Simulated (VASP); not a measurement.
Here is a VASP 6.6.1 calculation.

The input INCAR:

```
  PREC = Accurate
  ENCUT = 600
  EDIFF = 1E-6
  ISMEAR = 1
  SIGMA = 0.2
  LREAL = False
  LASPH = True
  NELM = 100
  ALGO = Normal
  ISIF = 3
  LWAVE = False
  LCHARG = False
  GGA = PE
  IBRION = 2
  NSW = 40
  EDIFFG = -0.01
  KPAR = 4
```

File KPOINTS:

```
regular mesh
0
Gamma
  10 10 10
```

The input POSCAR:

```
Ta2NO
1.0
    4.4000000000      0.0000000000      0.0000000000
    0.0000000000      4.4000000000      0.0000000000
    0.0000000000      0.0000000000      4.4000000000
Ta N O
4 2 2
Direct
    0.0000000000      0.0000000000      0.0000000000
    0.0000000000      0.5000000000      0.5000000000
    0.5000000000      0.0000000000      0.5000000000
    0.5000000000      0.5000000000      0.0000000000
    0.0000000000      0.5000000000      0.0000000000
    0.0000000000      0.0000000000      0.5000000000
    0.5000000000      0.5000000000      0.5000000000
    0.5000000000      0.0000000000      0.0000000000
```

Potentials or basis: VASP PAW PBE potentials, release 64 (Ta_pv, N, O).

The run is started by

```sh
$ cat potpaw_PBE.64/Ta_pv/POTCAR potpaw_PBE.64/N/POTCAR potpaw_PBE.64/O/POTCAR > POTCAR
$ mpirun -np 4 vasp_std > vasp.out
```

Predict the space group after relaxing (to 0.05 Å).

P4/mmm (No. 123).

Estimate the relaxed cell.

a = 4.407 Å, b = 4.484 Å, c = 4.484 Å, α = 90.00°, β = 90.00°, γ = 90.00°.

The path:
```csv
step,energy change (eV),largest force (eV/Å),pressure (GPa),volume (Å³)
1,0.0000,0.0000,11.57,85.18
2,0.2207,0.0000,-16.41,95.01
3,-0.1234,0.0000,-0.49,88.71
4,-0.1234,0.0000,-0.29,88.64
5,-0.1307,0.0000,0.03,88.59
6,-0.1312,0.0000,0.18,88.57
7,-0.1311,0.0000,0.16,88.57
8,-0.1311,0.0000,-0.24,88.70
9,-0.1312,0.0000,-0.03,88.63
```

The run has no spin-orbit coupling, so splittings on Ta are missing.

The PBE cell relaxation behind this (8 atoms in its input) took 7.1 min (wall time) on 4 MPI ranks of Intel Xeon Platinum 8488C (Sapphire Rapids). The host was shared with other jobs, which can slow a run.
